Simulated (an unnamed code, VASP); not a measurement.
# Ge: VASP beside the unnamed code, part 2 of 2

Aim: how closely do two programs agree when they are given the same cell, functional and k mesh? The cell is taken from a series of runs on this material, whose earlier steps may have relaxed, scaled, displaced or heated it; both programs get it as it stands.

VASP 6.6.1 and the unnamed code.

So far: Starting point; the unnamed code: relaxation of cell and atoms, PBEsol, pair 1.

### Step 3. VASP: relaxation of cell and atoms, PBEsol, pair 1

Level of this step: PBEsol; plane waves and PAW (Ge_d) (VASP).

The same cell, functional, mesh and smearing now go to VASP, with its own data sets.

Lines of VASP's logs that name or quote its potential files are left out.

Input file INCAR:

```
SYSTEM = Ge
PREC = Accurate
ENCUT = 500
EDIFF = 1E-07
NELM = 120
ISMEAR = 0
SIGMA = 0.02
LREAL = .FALSE.
ALGO = Normal
GGA = PS
NBANDS = 69
LORBIT = 11
LWAVE = .FALSE.
LCHARG = .FALSE.
ISIF = 3
IBRION = 2
NSW = 80
EDIFFG = -0.005
LASPH = .TRUE.
GGA_COMPAT = .FALSE.
NELMIN = 4
KPAR = 2
```

Input file POSCAR:

```
Ge
1.0
    5.6761750000      0.0000000000      0.0000000000
    0.0000000000      5.6761750000      0.0000000000
    0.0000000000      0.0000000000      5.6761750000
Ge
8
Direct
    0.0000000000      0.0000000000      0.0000000000
    0.4999999119      0.4999999119      0.0000000000
    0.4999999119      0.0000000000      0.4999999119
    0.0000000000      0.4999999119      0.4999999119
    0.2500000440      0.2500000440      0.2500000440
    0.7499999560      0.7499999560      0.2500000440
    0.7499999560      0.2500000440      0.7499999560
    0.2500000440      0.7499999560      0.7499999560
```

Input file KPOINTS:

```
Automatic mesh
0
Gamma
6 6 6
0 0 0
```

The projector-augmented-wave data sets are Ge_d (PBE family, release 64).

Started as:

```bash
> mpirun -np 2 vasp_std
```

Numbers of over 12 decimals in the logs are rounded to 6 here.

The log of the run:

```text
[banner, memory and clock lines left out]
running    2 mpi-ranks, on    1 nodes
 distrk:  each k-point on    1 cores,    2 groups
 distr:  one band on    1 cores,    1 groups

 POSCAR found type information on POSCAR Ge
 POSCAR found :  1 types and       8 ions
|                                                                             |
|               ----> ADVICE to this user running VASP <----                  |
|                                                                             |
|     You enforced a specific xc type in the INCAR file but a different       |
|     [... a line on the potential file left out ...]
|     I HOPE YOU KNOW WHAT YOU ARE DOING!                                     |
|                                                                             |

 LDA part: xc-table for (Slater+PW92), standard interpolation
 POSCAR, INCAR and KPOINTS ok, starting setup
 FFT: planning ... GRIDC
 FFT: planning ... GRID_SOFT
 FFT: planning ... GRID
 WAVECAR not read
 entering main loop
       N       E                     dE             d eps       ncg     rms          rms(c)
DAV:   1     0.138090764812E+04    0.13809E+04   -0.49124E+04  3237   0.440E+03
DAV:   2     0.238540671216E+03   -0.11424E+04   -0.10999E+04  2760   0.107E+03
DAV:   3    -0.148123956881E+02   -0.25335E+03   -0.24150E+03  2876   0.257E+02
DAV:   4    -0.391990825593E+02   -0.24387E+02   -0.23773E+02  3179   0.872E+01
DAV:   5    -0.400613808646E+02   -0.86230E+00   -0.85633E+00  3051   0.183E+01    0.655E+00
DAV:   6    -0.396776835110E+02    0.38370E+00   -0.37854E-01  3111   0.362E+00    0.364E+00
DAV:   7    -0.394870984216E+02    0.19059E+00   -0.25450E-01  3012   0.262E+00    0.302E-01
DAV:   8    -0.394911597383E+02   -0.40613E-02   -0.26526E-02  3171   0.108E+00    0.174E-01
DAV:   9    -0.394923063275E+02   -0.11466E-02   -0.11210E-03  3349   0.189E-01    0.335E-02
DAV:  10    -0.394923263984E+02   -0.20071E-04   -0.15218E-04  3352   0.125E-01    0.863E-03
DAV:  11    -0.394923320319E+02   -0.56335E-05   -0.77096E-06  3324   0.161E-02    0.541E-03
DAV:  12    -0.394923352530E+02   -0.32212E-05   -0.48673E-06  2351   0.754E-03    0.149E-03
DAV:  13    -0.394923350751E+02    0.17789E-06   -0.13429E-07  2075   0.361E-03    0.655E-04
DAV:  14    -0.394923348752E+02    0.19991E-06   -0.24320E-08  1677   0.119E-03    0.173E-04
DAV:  15    -0.394923349329E+02   -0.57651E-07   -0.88430E-09  1644   0.966E-04
   1 F= -.39492335E+02 E0= -.39492264E+02  d E =-.394923E+02
 curvature:   0.00 expect dE= 0.000E+00 dE for cont linesearch  0.000E+00
 trial: gam= 0.00000 g(F)=  0.197E-40 g(S)=  0.360E-03 ort = 0.000E+00 (trialstep = 0.100E+01)
 search vector abs. value=  0.360E-03
 bond charge predicted
       N       E                     dE             d eps       ncg     rms          rms(c)
DAV:   1    -0.395003757683E+02   -0.80409E-02   -0.11159E-01  3571   0.367E+00    0.524E-01
DAV:   2    -0.394944754530E+02    0.59003E-02   -0.86983E-03  3455   0.101E+00    0.266E-01
DAV:   3    -0.394925563407E+02    0.19191E-02   -0.35004E-03  3454   0.573E-01    0.621E-02
DAV:   4    -0.394924414252E+02    0.11492E-03   -0.32623E-04  3378   0.188E-01    0.272E-02
DAV:   5    -0.394924371120E+02    0.43132E-05   -0.14038E-05  3219   0.226E-02    0.120E-02
DAV:   6    -0.394924380766E+02   -0.96459E-06   -0.24697E-06  3251   0.189E-02    0.434E-04
DAV:   7    -0.394924381995E+02   -0.12287E-06   -0.74854E-08  1793   0.227E-03    0.311E-04
DAV:   8    -0.394924381845E+02    0.15028E-07   -0.23406E-08  1545   0.166E-03
   2 F= -.39492438E+02 E0= -.39492367E+02  d E =-.103252E-03
 trial-energy change:   -0.000103  1 .order   -0.000103   -0.000360    0.000153
 step:   0.7014(harm=  0.7014)  dis= 0.00000  next Energy=   -39.492461 (dE=-0.126E-03)
 bond charge predicted
       N       E                     dE             d eps       ncg     rms          rms(c)
DAV:   1    -0.394931707795E+02   -0.73258E-03   -0.99847E-03  3566   0.110E+00    0.156E-01
DAV:   2    -0.394926486621E+02    0.52212E-03   -0.77061E-04  3450   0.299E-01    0.793E-02
DAV:   3    -0.394924764183E+02    0.17224E-03   -0.31455E-04  3449   0.172E-01    0.184E-02
DAV:   4    -0.394924628677E+02    0.13551E-04   -0.29321E-05  3363   0.565E-02    0.810E-03
DAV:   5    -0.394924614336E+02    0.14341E-05   -0.12625E-06  3123   0.680E-03    0.360E-03
DAV:   6    -0.394924610288E+02    0.40479E-06   -0.22154E-07  1709   0.580E-03    0.194E-04
DAV:   7    -0.394924609807E+02    0.48160E-07   -0.19783E-08  1535   0.900E-04
   3 F= -.39492461E+02 E0= -.39492390E+02  d E =-.126048E-03
 curvature:  -0.35 expect dE=-0.257E-06 dE for cont linesearch -0.257E-06
 trial: gam= 0.00000 g(F)=  0.163E-40 g(S)=  0.733E-06 ort =-0.163E-04 (trialstep = 0.940E+00)
 search vector abs. value=  0.733E-06
 reached required accuracy - stopping structural energy minimisation
```

Parts of OUTCAR (step 3):

```text
ion  position               nearest neighbor table
   1  0.000  0.000  0.000-   5 2.46   6 2.46   7 2.46   8 2.46
   2  0.500  0.500  0.000-   5 2.46   7 2.46   8 2.46   6 2.46
   3  0.500  0.000  0.500-   5 2.46   6 2.46   8 2.46   7 2.46
   4  0.000  0.500  0.500-   5 2.46   6 2.46   7 2.46   8 2.46
   5  0.250  0.250  0.250-   2 2.46   3 2.46   4 2.46   1 2.46
   6  0.750  0.750  0.250-   3 2.46   4 2.46   1 2.46   2 2.46
   7  0.750  0.250  0.750-   2 2.46   4 2.46   1 2.46   3 2.46
   8  0.250  0.750  0.750-   2 2.46   3 2.46   1 2.46   4 2.46

  LATTYP: Found a simple cubic cell.
 ALAT       =     5.6761750000

 Subroutine GETGRP returns: Found 48 space group operations
 (whereof 24 operations were pure point group operations)

The static configuration has the point symmetry T_d .
 The point group associated with its full space group is O_h .

 Found     20 irreducible k-points:

   k-points           NKPTS =     20   k-points in BZ     NKDIM =     20   number of bands    NBANDS=     69

   dimension x,y,z NGX =    42 NGY =   42 NGZ =   42
   dimension x,y,z NGXF=    84 NGYF=   84 NGZF=   84

   ENCUT  =  500.0 eV  36.75 Ry    6.06 a.u.  10.35 10.35 10.35*2*pi/ulx,y,z

   NELECT =     112.0000    total number of electrons

 k-points in reciprocal lattice and weights: Automatic mesh
   0.00000000  0.00000000  0.00000000       0.005
   0.16666667  0.00000000  0.00000000       0.028
   0.33333333  0.00000000  0.00000000       0.028
   0.50000000  0.00000000  0.00000000       0.014
   0.16666667  0.16666667  0.00000000       0.056
   0.33333333  0.16666667  0.00000000       0.111
   0.50000000  0.16666667  0.00000000       0.056
   0.33333333  0.33333333  0.00000000       0.056
   0.50000000  0.33333333  0.00000000       0.056
[...]
0.50000000  0.50000000  0.33333333       0.028
   0.50000000  0.50000000  0.50000000       0.005

 average (electrostatic) potential at core
       1 -74.2331       2 -74.2331       3 -74.2331       4 -74.2331       5 -74.2331
       6 -74.2331       7 -74.2331       8 -74.2331

 E-fermi :   4.7905

 k-point     1 :       0.0000    0.0000    0.0000
  band No.  band energies     occupation
    ...
     53       1.7243      2.00000
     54       4.7060      2.00000
     55       4.7844      1.33345
     56       4.7844      1.33345
     57       4.7844      1.33310
     58       5.4605      0.00000
     59       5.4605      0.00000
     60       5.4605      0.00000
     61       5.4605      0.00000
     62       5.4605      0.00000
    ...

 k-point     2 :       0.1667    0.0000    0.0000
  band No.  band energies     occupation
    ...
     52       1.8421      2.00000
     53       1.8421      2.00000
     54       3.1518      2.00000
     55       4.3172      2.00000
     56       4.3172      2.00000
     57       5.2756      0.00000
     58       5.9375      0.00000
     59       6.0357      0.00000
     60       6.0357      0.00000
     61       6.0357      0.00000
    ...

 k-point     3 :       0.3333    0.0000    0.0000
  band No.  band energies     occupation
    ...
     52       1.5824      2.00000
     53       2.1912      2.00000
     54       2.1912      2.00000
     55       3.5004      2.00000
     56       3.5004      2.00000
     57       5.3748      0.00000
     58       6.3073      0.00000
     59       6.6734      0.00000
     60       7.4145      0.00000
     61       7.4145      0.00000
    ...

  Total        0.0063653      0.0063653      0.0063653     -0.0000000      0.0000000     -0.0000000
  in kB        0.0558653      0.0558653      0.0558653     -0.0000000      0.0000000     -0.0000000
  external PRESSURE =       0.0558653 kB  Pullay stress =       0.0000000 kB

  energy-cutoff  :      500.00
  volume of cell :      182.55
      direct lattice vectors                 reciprocal lattice vectors
     5.672786204 -0.000000000 -0.000000000     0.176280220  0.000000000 -0.000000000
    -0.000000000  5.672786204 -0.000000000     0.000000000  0.176280220 -0.000000000
     0.000000000  0.000000000  5.672786204     0.000000000  0.000000000  0.176280220

 POSITION                                       TOTAL-FORCE (eV/Angst)
 -----------------------------------------------------------------------------------
      0.00000      0.00000      0.00000         0.000000     -0.000000      0.000000
      2.83639      2.83639     -0.00000         0.000000      0.000000      0.000000
      2.83639     -0.00000      2.83639         0.000000     -0.000000      0.000000
      0.00000      2.83639      2.83639         0.000000      0.000000      0.000000
      1.41820      1.41820      1.41820        -0.000000      0.000000      0.000000
      4.25459      4.25459      1.41820        -0.000000     -0.000000      0.000000
      4.25459      1.41820      4.25459        -0.000000      0.000000     -0.000000
      1.41820      4.25459      4.25459        -0.000000      0.000000     -0.000000
 -----------------------------------------------------------------------------------
    total drift:                                0.000520      0.000520      0.000520

  FREE ENERGIE OF THE ION-ELECTRON SYSTEM (eV)
  ---------------------------------------------------
  free  energy   TOTEN  =       -39.4924609807 eV

  energy  without entropy=      -39.4923181452  energy(sigma->0) =      -39.49238956

 reached required accuracy - stopping structural energy minimisation

 total charge
# of ion       s       p       d       tot
------------------------------------------
    1        1.130   1.250  10.023  12.403
    2        1.130   1.250  10.023  12.403
    3        1.130   1.250  10.023  12.403
    4        1.130   1.250  10.023  12.403
    5        1.130   1.250  10.023  12.403
    6        1.130   1.250  10.023  12.403
    7        1.130   1.250  10.023  12.403
    8        1.130   1.250  10.023  12.403
--------------------------------------------------
tot          9.039   9.999  80.183  99.221

[... 3 further parts left out ...]
```

CONTCAR:

```
Ge
   1.00000000000000
     5.6727862044609063   -0.0000000000000000   -0.0000000000000000
    -0.0000000000000000    5.6727862044609063   -0.0000000000000000
     0.0000000000000000    0.0000000000000000    5.6727862044609063
  Ge
     8
Direct
     0.0000000000000000    0.0000000000000000    0.0000000000000000
     0.4999999118999980    0.4999999118999980    0.0000000000000000
     0.4999999118999980    0.0000000000000000    0.4999999118999980
     0.0000000000000000    0.4999999118999980    0.4999999118999980
     0.2500000439999965    0.2500000439999965    0.2500000439999965
     0.7499999560000035    0.7499999560000035    0.2500000439999965
     0.7499999560000035    0.2500000439999965    0.7499999560000035
     0.2500000439999965    0.7499999560000035    0.7499999560000035
```

The run keeps the 48 symmetry operations of its start, so it cannot find a distortion of lower symmetry.

### Step 4. Comparison

Known differences besides the potentials themselves: the cutoff is 420 eV in the unnamed code and 500 eV in VASP; the unnamed code makes its cores anew for this functional, VASP keeps those of its PBE data sets; the unnamed code adds a Pulay correction to the stress that steers its cell, VASP none. Total energies have different zeros and are not compared.

The two programs side by side:

```tsv
quantity	unnamed code	VASP	difference
volume (Å³)	182.88	182.55	+0.18 %
edge a after relaxation, in the typed setting (Å)	5.676	5.673	+0.06 %
```

### Step 5. VASP: relaxation of cell and atoms, PBEsol, pair 2

The relaxed volume is the usual yardstick between codes: in a stiff, nearly cubic crystal its relative difference is about their pressure difference at one cell divided by the bulk modulus.

INCAR is that of step 3.

Input file POSCAR:

```
Ge
1.0
    5.6600000000      0.0000000000      0.0000000000
    0.0000000000      5.6600000000      0.0000000000
    0.0000000000      0.0000000000      5.6600000000
Ge
8
Direct
    0.0000000000      0.0000000000      0.0000000000
    0.5000000000      0.5000000000      0.0000000000
    0.5000000000      0.0000000000      0.5000000000
    0.0000000000      0.5000000000      0.5000000000
    0.2500000000      0.2500000000      0.2500000000
    0.7500000000      0.7500000000      0.2500000000
    0.7500000000      0.2500000000      0.7500000000
    0.2500000000      0.7500000000      0.7500000000
```

KPOINTS is that of step 3.

Started as:

```bash
> mpirun -np 2 vasp_std
```

The log of the run:

```text
[banner, memory and clock lines left out]
running    2 mpi-ranks, on    1 nodes
[...]
[... a notice as in an earlier step ...]

 LDA part: xc-table for (Slater+PW92), standard interpolation
 POSCAR, INCAR and KPOINTS ok, starting setup
[...]
entering main loop
       N       E                     dE             d eps       ncg     rms          rms(c)
DAV:   1     0.135627116083E+04    0.13563E+04   -0.49063E+04  3211   0.439E+03
DAV:   2     0.235161890805E+03   -0.11211E+04   -0.10831E+04  2760   0.105E+03
DAV:   3    -0.152322851173E+02   -0.25039E+03   -0.23797E+03  2860   0.257E+02
DAV:   4    -0.392226378019E+02   -0.23990E+02   -0.23400E+02  3153   0.870E+01
[...]
DAV:  13    -0.394897359239E+02    0.17536E-06   -0.14237E-07  2064   0.359E-03    0.715E-04
DAV:  14    -0.394897357007E+02    0.22320E-06   -0.22966E-08  1707   0.111E-03    0.202E-04
DAV:  15    -0.394897357674E+02   -0.66677E-07   -0.79430E-09  1660   0.892E-04
   1 F= -.39489736E+02 E0= -.39489659E+02  d E =-.394897E+02
[...]
DAV:   8    -0.394911663240E+02   -0.91390E-07   -0.18271E-07  1857   0.506E-03
   2 F= -.39491166E+02 E0= -.39491095E+02  d E =-.143056E-02
 trial-energy change:   -0.001431  1 .order   -0.001414   -0.004916    0.002089
 step:   0.7048(harm=  0.7018)  dis= 0.00000  next Energy=   -39.491474 (dE=-0.174E-02)
[...]
N       E                     dE             d eps       ncg     rms          rms(c)
DAV:   1    -0.395008467542E+02   -0.96805E-02   -0.13180E-01  3566   0.399E+00    0.570E-01
DAV:   2    -0.394938787023E+02    0.69681E-02   -0.10279E-02  3450   0.109E+00    0.289E-01
DAV:   3    -0.394916122524E+02    0.22664E-02   -0.41343E-03  3449   0.622E-01    0.674E-02
DAV:   4    -0.394914757627E+02    0.13649E-03   -0.38425E-04  3368   0.204E-01    0.296E-02
DAV:   5    -0.394914703328E+02    0.54299E-05   -0.16508E-05  3209   0.244E-02    0.131E-02
DAV:   6    -0.394914713558E+02   -0.10230E-05   -0.29287E-06  3288   0.205E-02    0.462E-04
DAV:   7    -0.394914714882E+02   -0.13231E-06   -0.86072E-08  1765   0.240E-03    0.336E-04
DAV:   8    -0.394914714720E+02    0.16196E-07   -0.27064E-08  1545   0.178E-03
   3 F= -.39491471E+02 E0= -.39491400E+02  d E =-.173570E-02
[...]
reached required accuracy - stopping structural energy minimisation
```

From OUTCAR (step 5):

```text
  Total       -0.0003218     -0.0003218     -0.0003218      0.0000000     -0.0000000      0.0000000
  in kB       -0.0028248     -0.0028248     -0.0028248      0.0000000     -0.0000000      0.0000000
  external PRESSURE =      -0.0028248 kB  Pullay stress =       0.0000000 kB

 POSITION                                       TOTAL-FORCE (eV/Angst)
 -----------------------------------------------------------------------------------
      0.00000      0.00000      0.00000         0.000000     -0.000000      0.000000
      2.83627      2.83627     -0.00000        -0.000000     -0.000000     -0.000000
      2.83627      0.00000      2.83627         0.000000     -0.000000     -0.000000
      0.00000      2.83627      2.83627         0.000000     -0.000000     -0.000000
      1.41814      1.41814      1.41814        -0.000000     -0.000000      0.000000
      4.25441      4.25441      1.41814        -0.000000      0.000000      0.000000
      4.25441      1.41814      4.25441        -0.000000      0.000000      0.000000
      1.41814      4.25441      4.25441         0.000000      0.000000     -0.000000
 -----------------------------------------------------------------------------------
    total drift:                                0.000000      0.000000     -0.000000

  FREE ENERGIE OF THE ION-ELECTRON SYSTEM (eV)
  ---------------------------------------------------
  free  energy   TOTEN  =       -39.4914714720 eV

  energy  without entropy=      -39.4913286365  energy(sigma->0) =      -39.49140005

[... 2 parts as in an earlier step ...]

[... 2 further parts left out ...]
[key lines of the parts left out:]
E-fermi :   4.7917
```

### Step 6. The unnamed code: relaxation of cell and atoms, PBEsol, pair 2

The same cell, functional, mesh and smearing now go to the unnamed code, which takes its cutoff from its data sets.

The cell is taken from a series of runs on this material, whose earlier steps may have relaxed, scaled, displaced or heated it; both programs get it as it stands.

Input file input.yaml:

```yaml
crystal:
  lattice:
    - [5.66, 0.0, 0.0]
    - [0.0, 5.66, 0.0]
    - [0.0, 0.0, 5.66]
  atoms:
    - { symbol: Ge, position: [0.0, 0.0, 0.0] }
    - { symbol: Ge, position: [0.5, 0.5, 0.0] }
    - { symbol: Ge, position: [0.5, 0.0, 0.5] }
    - { symbol: Ge, position: [0.0, 0.5, 0.5] }
    - { symbol: Ge, position: [0.25, 0.25, 0.25] }
    - { symbol: Ge, position: [0.75, 0.75, 0.25] }
    - { symbol: Ge, position: [0.75, 0.25, 0.75] }
    - { symbol: Ge, position: [0.25, 0.75, 0.75] }
kpoints:
  mp_grid: { grid: [6, 6, 6] }
hamiltonian:
  xc: pbesol
  pseudopotentials: { kind: paw, paw: { folder: soft_1 }, xc_functional: pbe }
scf:
  occupations: { method: gaussian, width: 0.02 }
output:
  forces: true
  stress: true
  eigenvalues: true
relax:
  adjacent_minimum: "off"
  f_tol: 0.004
  max_steps: 80
  cell: { stress_tol: 0.04 }
```

Started as:

```bash
> dft run input.yaml --threads 8 --pin off --max-ram 16384MiB --backend cpu --events-out ev --progress --plain --runs-dir out
```

The log of the run:

```text
[...]
Crystal: 8 atoms, lattice volume = 181.321 Å³
Basis set: ecut = 420 eV, 3575 PW (Γ), exchange–correlation on 80×80×80 points (8 copies of the dense FFT grid, shifted against one another)
Bands: 68, of which v1, the nominal top of the filled ones, is band 56 counted from 1 (55 counted from 0)
Symmetry: 192 space group operations
[...]
k-points: 20 of 216
[...]
cell:  # Å, volume = 182.8804 Å³
    - [5.676175, 0, 0]
    - [0, 5.676175, 0]
    - [0, 0, 5.676175]
  atoms:
    - { symbol: Ge, position: [0, 0, 0] }
    - { symbol: Ge, position: [0.5, 0.5, 0] }
    - { symbol: Ge, position: [0.5, 0, 0.5] }
    - { symbol: Ge, position: [0, 0.5, 0.5] }
    - { symbol: Ge, position: [0.25, 0.25, 0.25] }
    - { symbol: Ge, position: [0.75, 0.75, 0.25] }
    - { symbol: Ge, position: [0.75, 0.25, 0.75] }
    - { symbol: Ge, position: [0.25, 0.75, 0.75] }
[key lines of the parts left out:]
SCF converged after 5 iterations
Free energy (F): -34028.023703 eV
Fermi energy:    8.287819 eV
P = ⅓ Tr σ = 0.0020 GPa (0.020 kbar)
```

The job ended after 16 s (8 threads of Arm Neoverse N1, shared host; peak memory 0.9 GiB).

### Step 7. Side by side

Both answers:

```tsv
quantity	unnamed code	VASP	difference
volume (Å³)	182.88	182.53	+0.19 %
edge a after relaxation, in the typed setting (Å)	5.676	5.673	+0.07 %
```

### Step 8. Results

```json
{"difference in volume (relaxation of cell and atoms, PBEsol, pair 1)": "0.18 %", "difference in volume (relaxation of cell and atoms, PBEsol, pair 2)": "0.19 %"}
```

In words: The difference in volume is 0.19 % (relaxation of cell and atoms, PBEsol, pair 2), within the 1.2 % picked in this series as the mark of a large difference, as far as the stopping tolerances let one tell. How closely two codes agree says nothing of how well the functional describes the real material.

[Lines on the potential files, build, host, timing and source positions are cut from VASP's logs without a mark.]

[Logs are printed without paths, hosts, clocks, repeated set-up lines and the standing remarks that a program may print on its own settings, such as how far it seeks lower states.]

[Hosts, paths, dates, database ids (printed as entryN), source tags and the programs' standing remarks are cut or masked in the printed files.]

[VASP runs that did not converge can be left out without a line of their own.]
